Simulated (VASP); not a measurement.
# From one sheet to two: 1T-PtSe2 monolayer

Aim: relax 1T-PtSe2 monolayer, place its levels against the vacuum, then find how two sheets stack and bind.

Calculated with VASP 6.6.1; PBE with D3(BJ); plane waves and PAW (Pt, Se), in the first sound run; inputs show where later runs differ.

### 1. The starting structure

The cell holds 3 atoms: 1 Pt and 2 Se. Its edges and angles: a = 3.703 Å, b = 3.703 Å, c = 22.000 Å, α = 90.0°, β = 90.0°, γ = 120.0°. Vacuum lies along c.

As a file:

```xyz
3
Lattice="3.7028 0.0000 0.0000 -1.8514 3.2068 0.0000 0.0000 0.0000 22.0000" Properties=species:S:1:pos:R:3
Pt    0.0000    0.0000   11.0000
Se    0.0000    2.1378    9.6734
Se    1.8514    1.0689   12.3266
```

### 2. A second relaxation

The plane waves were chosen for the start cell, so the relaxation is repeated from its end.

Contents of INCAR:

```
SYSTEM = PtSe2
PREC = Normal
ENCUT = 350
EDIFF = 1E-06
NELM = 120
ISMEAR = 0
SIGMA = 0.03
LREAL = .FALSE.
ALGO = Normal
GGA = PE
IVDW = 12
NBANDS = 17
LASPH = .TRUE.
LORBIT = 11
LWAVE = .FALSE.
LCHARG = .FALSE.
KPAR = 4
IBRION = 2
NSW = 30
ISIF = 3
EDIFFG = -0.015
POTIM = 0.4
IDIPOL = 3
LDIPOL = .TRUE.
DIPOL = 0.5 0.5 0.5
LATTICE_CONSTRAINTS = .TRUE. .TRUE. .FALSE.
```

Contents of POSCAR:

```
PtSe2
1.0
    3.7028369166      0.0000000000      0.0000000000
   -1.8514184583      3.2067508358      0.0000000000
    0.0000000000      0.0000000000     22.0000000000
Pt Se
1 2
Direct
    0.0000000000      0.0000000000      0.5000000000
    0.3333333333      0.6666666667      0.4396979049
    0.6666666667      0.3333333333      0.5603020951
```

Contents of KPOINTS:

```
Automatic mesh
0
Gamma
9 9 1
0 0 0
```

PAW data sets: Pt and Se (PBE family, release 64).

The run is started by

```bash
mpirun -np 4 vasp_std
```

What it wrote:

```text
[banner, memory and clock lines left out]
running    4 mpi-ranks, on    1 nodes
 distrk:  each k-point on    1 cores,    4 groups
 distr:  one band on    1 cores,    1 groups

 POSCAR found type information on POSCAR PtSe
 POSCAR found :  2 types and       3 ions
 LDA part: xc-table for (Slater+PW92), standard interpolation
 POSCAR, INCAR and KPOINTS ok, starting setup
 FFT: planning ... GRIDC
 FFT: planning ... GRID_SOFT
 FFT: planning ... GRID
 WAVECAR not read
 entering main loop
       N       E                     dE             d eps       ncg     rms          rms(c)
DAV:   1     0.146643210748E+03    0.14664E+03   -0.60846E+03   408   0.693E+02
DAV:   2    -0.638724014911E+00   -0.14728E+03   -0.14049E+03   607   0.155E+02
DAV:   3    -0.149097045406E+02   -0.14271E+02   -0.14186E+02   517   0.597E+01
DAV:   4    -0.151311500103E+02   -0.22145E+00   -0.22100E+00   549   0.845E+00
DAV:   5    -0.151345805248E+02   -0.34305E-02   -0.34291E-02   534   0.979E-01    0.124E+01
DAV:   6    -0.144852104341E+02    0.64937E+00   -0.47510E+00   446   0.198E+01    0.686E+00
DAV:   7    -0.143355406914E+02    0.14967E+00   -0.13499E+00   457   0.112E+01    0.318E+00
DAV:   8    -0.142869792592E+02    0.48561E-01   -0.10432E-01   505   0.319E+00    0.701E-01
DAV:   9    -0.142841499535E+02    0.28293E-02   -0.26192E-02   562   0.133E+00    0.205E-01
DAV:  10    -0.142842934436E+02   -0.14349E-03   -0.13043E-03   498   0.244E-01    0.185E-01
DAV:  11    -0.142845707845E+02   -0.27734E-03   -0.31860E-04   518   0.161E-01    0.152E-01
DAV:  12    -0.142844982801E+02    0.72504E-04   -0.78211E-04   509   0.249E-01    0.124E-01
DAV:  13    -0.142844419397E+02    0.56340E-04   -0.69808E-05   499   0.516E-02    0.751E-02
DAV:  14    -0.142844243657E+02    0.17574E-04   -0.28365E-05   483   0.251E-02    0.396E-02
DAV:  15    -0.142844432366E+02   -0.18871E-04   -0.32572E-05   431   0.308E-02    0.908E-03
DAV:  16    -0.142844872772E+02   -0.44041E-04   -0.41509E-05   454   0.313E-02    0.285E-02
DAV:  17    -0.142845184064E+02   -0.31129E-04   -0.20369E-06   424   0.596E-03    0.248E-02
DAV:  18    -0.142845370029E+02   -0.18597E-04   -0.17146E-05   508   0.199E-02    0.624E-03
DAV:  19    -0.142845433512E+02   -0.63483E-05   -0.47435E-07   425   0.377E-03    0.247E-03
DAV:  20    -0.142845483266E+02   -0.49755E-05   -0.21814E-07   420   0.243E-03    0.910E-04
DAV:  21    -0.142845517657E+02   -0.34390E-05   -0.94681E-08   398   0.121E-03    0.737E-04
DAV:  22    -0.142845523918E+02   -0.62617E-06   -0.37836E-08   433   0.877E-04
   1 F= -.15182755E+02 E0= -.15182755E+02  d E =-.151828E+02
 curvature:   0.00 expect dE= 0.000E+00 dE for cont linesearch  0.000E+00
 trial: gam= 0.00000 g(F)=  0.478E-06 g(S)=  0.161E-05 ort = 0.000E+00 (trialstep = 0.100E+01)
 search vector abs. value=  0.209E-05
 reached required accuracy - stopping structural energy minimisation
```

Elapsed: 7.4 s, on 4 MPI ranks of Intel Xeon 6975P-C (Granite Rapids), shared host; peak memory 0.78 GiB.

Lines that name or quote the potential files are left out of all logs, and their timing lines are given in words.

OUTCAR, selected parts (step 2):

```text
ion  position               nearest neighbor table
   1  0.000  0.000  0.500-   2 2.52   3 2.52   2 2.52   3 2.52   3 2.52   2 2.52
   2  0.333  0.667  0.440-   1 2.52   1 2.52   1 2.52
   3  0.667  0.333  0.560-   1 2.52   1 2.52   1 2.52

  LATTYP: Found a hexagonal cell.
 ALAT       =     3.7028369166
 C/A-ratio  =     5.9413904786

 Subroutine GETGRP returns: Found 12 space group operations
 (whereof 12 operations were pure point group operations)

The static configuration has the point symmetry D_3d.

 Found     12 irreducible k-points:

   k-points           NKPTS =     12   k-points in BZ     NKDIM =     12   number of bands    NBANDS=     17

   dimension x,y,z NGX =    18 NGY =   18 NGZ =  108
   dimension x,y,z NGXF=    36 NGYF=   36 NGZF=  216

   ENCUT  =  350.0 eV  25.72 Ry    5.07 a.u.   5.65  5.65 33.56*2*pi/ulx,y,z

   NELECT =      22.0000    total number of electrons

 k-points in reciprocal lattice and weights: Automatic mesh
   0.00000000  0.00000000  0.00000000       0.012
   0.11111111  0.00000000  0.00000000       0.074
   0.22222222  0.00000000  0.00000000       0.074
   0.33333333  0.00000000  0.00000000       0.074
   0.44444444  0.00000000  0.00000000       0.074
   0.11111111  0.11111111  0.00000000       0.074
   0.22222222  0.11111111  0.00000000       0.148
   0.33333333  0.11111111  0.00000000       0.148
   0.44444444  0.11111111  0.00000000       0.074
   0.22222222  0.22222222  0.00000000       0.074
   0.33333333  0.22222222  0.00000000       0.148
   0.33333333  0.33333333  0.00000000       0.025

 dipolmoment           0.000000      0.000000      0.000000 electrons x Angstroem

 average (electrostatic) potential at core
       1 -77.2169       2 -61.1617       3 -61.1617

 E-fermi :  -2.9296

 k-point     1 :       0.0000    0.0000    0.0000
  band No.  band energies     occupation
    ...
      7      -5.9512      2.00000
      8      -4.3802      2.00000
      9      -3.7515      2.00000
     10      -3.0607      2.00000
     11      -3.0607      2.00000
     12      -0.1028      0.00000
     13      -0.1028      0.00000
     14       1.4411      0.00000
     15       2.1483      0.00000
     16       2.5306      0.00000
    ...

 k-point     2 :       0.1111    0.0000    0.0000
  band No.  band energies     occupation
    ...
      7      -6.0413      2.00000
      8      -4.7685      2.00000
      9      -3.5321      2.00000
     10      -3.1660      2.00000
     11      -3.0646      2.00000
     12      -0.8919      0.00000
     13      -0.2883      0.00000
     14       1.8645      0.00000
     15       2.3537      0.00000
     16       2.8572      0.00000
    ...

 k-point     3 :       0.2222    0.0000    0.0000
  band No.  band energies     occupation
    ...
      7      -6.1614      2.00000
      8      -5.2653      2.00000
      9      -3.4992      2.00000
     10      -3.3244      2.00000
     11      -3.2889      2.00000
     12      -1.7126      0.00000
     13      -0.5059      0.00000
     14       2.5671      0.00000
     15       2.7243      0.00000
     16       3.0217      0.00000
    ...

 Edisp (eV)   -0.89820

  Total      -0.00791    -0.00791    -0.08350     0.00000    -0.00000     0.00000
  in kB      -0.04851    -0.04851    -0.51209     0.00000    -0.00000     0.00000
  external pressure =       -0.20 kB  Pullay stress =        0.00 kB

  energy-cutoff  :      350.00
  volume of cell :      261.23
      direct lattice vectors                 reciprocal lattice vectors
     3.702836917  0.000000000  0.000000000     0.270063204  0.155921063  0.000000000
    -1.851418458  3.206750836  0.000000000     0.000000000  0.311842127  0.000000000
     0.000000000  0.000000000 22.000000000     0.000000000  0.000000000  0.045454545

 POSITION                                       TOTAL-FORCE (eV/Angst)
 -----------------------------------------------------------------------------------
      0.00000      0.00000     11.00000        -0.000000      0.000000      0.000000
     -0.00000      2.13783      9.67335         0.000000     -0.000000     -0.002490
      1.85142      1.06892     12.32665        -0.000000      0.000000      0.002490
 -----------------------------------------------------------------------------------
    total drift:                               -0.000000      0.000000      0.000000

  FREE ENERGIE OF THE ION-ELECTRON SYSTEM (eV)
  ---------------------------------------------------
  free  energy   TOTEN  =       -15.1827545310 eV

  energy  without entropy=      -15.1827545310  energy(sigma->0) =      -15.18275453

 reached required accuracy - stopping structural energy minimisation

 vacuum level on the upper side and lower side of the slab         2.486         2.486

 total charge
# of ion       s       p       d       tot
------------------------------------------
    1        0.677   0.701   7.996   9.374
    2        1.477   2.250   0.057   3.783
    3        1.477   2.250   0.057   3.783
--------------------------------------------------
tot          3.631   5.201   8.109  16.941

[... 3 further parts left out ...]
```

CONTCAR:

```
PtSe2
   1.00000000000000
     3.7028369165999999    0.0000000000000000    0.0000000000000000
    -1.8514184583000000    3.2067508357999999    0.0000000000000000
     0.0000000000000000    0.0000000000000000   22.0000000000000000
  Pt              Se
     1     2
Direct
     0.0000000000000000    0.0000000000000000    0.5000000000000000
     0.3333333332999970    0.6666666667000030    0.4396979049000009
     0.6666666667000030    0.3333333332999970    0.5603020950999991
```

The gap is read on the k-mesh alone, so it is an upper bound where the band edges lie off the mesh. The run keeps the 12 symmetry operations of its start, so it cannot find a distortion of lower symmetry.

Little changed from the start: no atom moved by 0.005 Å and no cell edge by 0.1 %.

This step gave:

* electronic cycles: 22
* electrons: 22
* free energy (TOTEN): -15.18 eV
* Fermi energy: -2.930 eV
* metallic: no
* dipole moment: 0, 0, 0 e·Å
* gap on the k-mesh: 1.348 eV
* least direct gap on the k-mesh: 1.576 eV

The start already met the threshold, so nothing moved.

[end of part 1 of 5]

[Lines on the potential files, build, host, timing and source positions are cut from VASP's logs without a mark.]

[Logs are printed without paths, hosts, clocks, repeated set-up lines and the standing remarks that a program may print on its own settings, such as how far it seeks lower states.]

[Hosts, paths, dates, database ids (printed as entryN), source tags and the programs' standing remarks are cut or masked in the printed files.]

[Runs that stopped without an error message from VASP are left out.]

[In band tables of VASP the shares of atoms and orbitals are scaled to a sum of 1 inside the atoms' spheres.]
